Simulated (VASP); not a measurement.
```
CELL_PARAMETERS angstrom
      1.24514    -2.15665     0.00000
      1.24514     2.15665     0.00000
      0.00000     0.00000     4.02320
ATOMIC_POSITIONS crystal
  Co 0.31325 0.64659 0.25000
  Co 0.66667 0.33333 0.75000
```
Starting moments (μB, in the order of the record's atoms Co Co): 1.6 1.6.

Calculation: PBE GGA, VASP's PBE PAW potentials (set 64) (plane waves; VASP). Run with 480 eV cut-off, 16×16×8 Γ-centred mesh, first-order Methfessel-Paxton smearing of 0.10 eV, potentials Co.

**Question.** What does the run give for the cell moment, energy per atom (σ→0), largest force, band gap (on the k-mesh) with the smallest direct gap where there is one?

**Answer.** 
```
Quantity                                                    Result
------------------------  ----------------------------------------
band gap (on the k-mesh)  none (metal, semimetal or under 0.01 eV)
cell moment                                                3.14 μB
energy per atom (σ→0)                               -7.034 eV/atom
largest force                                           0.135 eV/Å
```

**Question.** Give the moment on each site (PAW-sphere projection).

**Answer.** 
```
site  moment (μB)
----  -----------
Co1          1.59
Co2          1.59
```

Only differences to runs with the same potentials and settings are physical.

The compound is Co in the hcp structure. This cell was strained or had an atom moved on purpose.
